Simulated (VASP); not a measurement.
CsBr (CsCl type):

```xyz
2
Lattice="4.2900 0.0000 0.0000 0.0000 4.2900 0.0000 0.0000 0.0000 4.2900" Properties=species:S:1:pos:R:3 pbc="T T T"
Cs     0.0000     0.0000     0.0000
Br     2.1450     2.1450     2.1450
```

The lowest empty band near Γ, direction [110], from PBE with spin-orbit coupling in VASP (PAW); its two spin partners are averaged. The gap over the points computed is 4.32 eV, and the next band on that side lies 0.41 eV away at the edge.

Numerical set-up: 400 eV cut-off, 7×7×7 Γ-centred mesh, Gaussian smearing of 0.050 eV, potentials Cs_sv Br.

```
distance from the edge in k (1/Å)  distance in energy (meV)
---------------------------------  ------------------------
0.018                                                   4.0
0.025                                                   7.7
0.035                                                  15.2
0.050                                                  30.9
0.070                                                  60.1
```

Q: Fit a parabola, E = ħ²k²/2m* (ħ²/2m0 = 3.810 eV Å²), and predict the row at 0.095 1/Å.

A: The electron mass is m* = 0.310 m0, and so 110.9 meV. The run gave 109.4 meV, -1.5 meV from the fit: away from the edge the band rises more slowly than a parabola.

Left out are points under 3 meV from the edge, since the levels carry 0.1 meV, and points farther than half the way to the next band.

The compound is CsBr in the CsCl type structure. The cell was not relaxed at this level.
